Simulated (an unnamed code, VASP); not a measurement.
# Cross-check of Li2B4O7 (borate glass) between VASP and the unnamed code, part 3 of 3

Wanted: the spread between two codes on one cell, functional and k mesh. Of the first pair: The structure shown is the start of the unnamed-code relaxation below; VASP solves that cell, so the two are compared at the walk's first step.

VASP 6.6.1 and the unnamed code.

So far. Step 3 (VASP: single point, PBEsol, start cell, pair 1): The run ends at a pressure of -8.25 GPa, with forces up to 2.5 eV/Å.

### 6. VASP: single point, PBEsol, relaxed cell, pair 2

Level of this step: PBEsol; plane waves and PAW (B, Li_sv, O) (VASP).

The same cell, functional, mesh and smearing now go to VASP, with its own data sets.

Contents of INCAR:

```
SYSTEM = Li2B4O7
PREC = Accurate
ENCUT = 750
EDIFF = 1E-06
NELM = 120
ISMEAR = -1
SIGMA = 0.05
LREAL = .FALSE.
ALGO = Normal
GGA = PS
NBANDS = 80
LORBIT = 11
LWAVE = .FALSE.
LCHARG = .FALSE.
ISIF = 2
LASPH = .TRUE.
GGA_COMPAT = .FALSE.
EFERMI = MIDGAP
KPAR = 4
```

Contents of POSCAR:

```
Li2B4O7
1.0
    6.8337966274     -0.4587398959     -0.3559061430
   -0.4587398959      6.4197177460      0.1288298535
   -0.3559061430      0.1288298535      6.3087720161
B Li O
8 4 14
Direct
    0.4597279411      0.1879527460      0.8924592589
    0.3973658444      0.7776644635      0.9942892617
    0.6797179539      0.6732546331      0.7591835535
    0.9957404628      0.0152284329      0.3669737161
    0.4359339954      0.6064104699      0.4071841027
    0.0343942749      0.5265494220      0.8564738321
    0.8280650583      0.2613013591      0.0825265645
    0.1987273989      0.3247566309      0.6016193369
    0.8804905321      0.5793999315      0.5044209376
    0.1236123021      0.9137462672      0.7657309143
    0.1293352227      0.6344813275      0.2140328841
    0.7237977039      0.8298893372      0.1771303409
    0.2687256711      0.4723723048      0.4256665308
    0.4495876054      0.7409881979      0.2321578714
    0.2176337645      0.6618193252      0.9099099123
    0.8843733128      0.6842075965      0.7979460117
    0.1335575683      0.1095802100      0.5173010488
    0.9752403505      0.8064981168      0.3348737546
    0.6068656115      0.6215512771      0.5512970376
    0.5821273978      0.7459193443      0.9083166581
    0.3631178880      0.3181177833      0.7614387598
    0.6560006582      0.2664513045      0.9543186724
    0.3649745885      0.9986898403      0.9571113950
    0.9867851559      0.4062056813      0.0518662534
    0.0286555660      0.3998161653      0.6750326143
    0.8435071711      0.1151958318      0.2474937763
```

Contents of KPOINTS:

```
Automatic mesh
0
Gamma
2 2 2
0 0 0
```

PAW data sets: B, Li_sv and O (PBE family, release 64).

The run is started by

```
> mpirun -np 4 vasp_std
```

The program printed:

```text
[banner, memory and clock lines left out]
running    4 mpi-ranks, on    1 nodes
[...]
[... a notice as in an earlier step ...]

 [... a notice as in an earlier step ...]

 LDA part: xc-table for (Slater+PW92), standard interpolation
 POSCAR, INCAR and KPOINTS ok, starting setup
[...]
entering main loop
       N       E                     dE             d eps       ncg     rms          rms(c)
DAV:   1     0.110568502804E+04    0.11057E+04   -0.74242E+04  1280   0.194E+03
DAV:   2    -0.109835890716E+03   -0.12155E+04   -0.11588E+04  1520   0.437E+02
DAV:   3    -0.208302997494E+03   -0.98467E+02   -0.97795E+02  1600   0.129E+02
DAV:   4    -0.215876605670E+03   -0.75736E+01   -0.75408E+01  2312   0.241E+01
[...]
DAV:  15    -0.198465104249E+03   -0.16064E-04   -0.21563E-05  1712   0.211E-02    0.601E-03
DAV:  16    -0.198465107735E+03   -0.34856E-05   -0.42407E-06  1424   0.965E-03    0.408E-03
DAV:  17    -0.198465108335E+03   -0.59980E-06   -0.12649E-06  1056   0.640E-03
   1 F= -.19846511E+03 E0= -.19846511E+03  d E =0.000000E+00
```

OUTCAR, selected parts (step 6):

```text
  Total        0.7923590      0.5462107      0.3419730     -0.1858336     -0.0147005     -0.0160748
  in kB        4.6237560      3.1873744      1.9955596     -1.0844190     -0.0857836     -0.0938033
  external PRESSURE =       3.2688967 kB  Pullay stress =       0.0000000 kB

 POSITION                                       TOTAL-FORCE (eV/Angst)
 -----------------------------------------------------------------------------------
      2.73783      1.11068      5.49092         0.022943      0.058192     -0.002354
      2.00490      4.93819      6.23151        -0.002467     -0.009932      0.039048
      4.06601      4.10810      4.63434         0.023516     -0.005100     -0.020838
      6.66709     -0.31175      1.96273        -0.016098      0.018163      0.004953
      2.55598      3.74546      2.49180         0.041757      0.017409     -0.006040
     -0.31133      3.47486      5.45889         0.014847      0.071351      0.025459
      5.50959      1.30825      0.25959        -0.029162     -0.002992      0.026598
      0.99496      2.07119      3.76659         0.018333     -0.012449     -0.049510
      5.57177      3.38065      2.94355        -0.008349     -0.010944     -0.017712
      0.15304      5.90794      4.90455        -0.014565     -0.004530     -0.003385
      0.51661      4.04143      1.38599         0.007307      0.001782     -0.014619
      4.50254      5.01844      0.96679        -0.001492     -0.005265      0.003485
      1.46822      2.96406      2.65065        -0.039875     -0.052770      0.039238
      2.64984      4.58060      1.40008        -0.004903      0.010914     -0.055275
[...]
-----------------------------------------------------------------------------------
    total drift:                                0.000218     -0.000491     -0.002439

  FREE ENERGIE OF THE ION-ELECTRON SYSTEM (eV)
  ---------------------------------------------------
  free  energy   TOTEN  =      -198.4651083348 eV

  energy  without entropy=     -198.4651083348  energy(sigma->0) =     -198.46510833

[... 1 part as in an earlier step ...]

[... 2 further parts left out ...]
[key lines of the parts left out:]
E-fermi :   2.4708
```

The run ends at a pressure of 0.33 GPa, with forces up to 0.090 eV/Å.

### 7. Side by side

What differs besides the data sets and the points named for the pairs above, as far as they apply: the cutoff is 420 eV in the unnamed code and 750 eV in VASP; the unnamed code's pressure holds a Pulay correction, VASP's none. Total energies have different zeros and are not compared.

The two programs side by side:

```tsv
quantity	unnamed code	VASP	difference
pressure (GPa)	0.11	0.33	-0.21
gap on the k mesh (eV)	5.231	5.228	+0.004
```

Forces on 8 of the 26 atoms, those with the largest forces and the largest differences (eV/Å; atoms numbered as in POSCAR):

```tsv
atom	unnamed code x, y, z	VASP x, y, z
B1	-0.003, 0.016, -0.014	0.023, 0.058, -0.002
B5	-0.001, 0.004, -0.002	0.042, 0.017, -0.006
B6	0.004, 0.027, 0.001	0.015, 0.071, 0.025
B8	0.009, -0.002, -0.013	0.018, -0.012, -0.050
O13	-0.004, -0.019, 0.015	-0.040, -0.053, 0.039
O14	0.000, -0.001, -0.017	-0.005, 0.011, -0.055
O16	-0.016, -0.015, 0.004	0.038, -0.020, 0.013
O18	0.012, -0.007, -0.014	0.020, -0.084, -0.026
```

The forces differ by 20 meV/Å r.m.s., which is 82.6 % of the r.m.s. force of 0.025 eV/Å (both taken over all components). A gap on the mesh is an upper bound, since the band edges may lie between its points.

### 8. What came out

* r.m.s. force difference (single point, PBEsol, start cell, pair 1): 2.4 % of the r.m.s. force
* r.m.s. force difference (single point, PBEsol, relaxed cell, pair 2): 20 meV/Å

What this shows: The r.m.s. force difference is 20 meV/Å (single point, PBEsol, relaxed cell, pair 2), beyond the 12 meV/Å picked in this series as the mark of a large difference. What causes the difference of the single point, PBEsol, relaxed cell, pair 2 pair stays open here. Such differences can come from data sets, numerical settings and the points named under the comparisons, not from the functional's error against experiment.

[Lines on the potential files, build, host, timing and source positions are cut from VASP's logs without a mark.]

[Logs are printed without paths, hosts, clocks, repeated set-up lines and the standing remarks that a program may print on its own settings, such as how far it seeks lower states.]

[Hosts, paths, dates, database ids (printed as entryN), source tags and the programs' standing remarks are cut or masked in the printed files.]

[VASP runs that did not converge can be left out without a line of their own.]
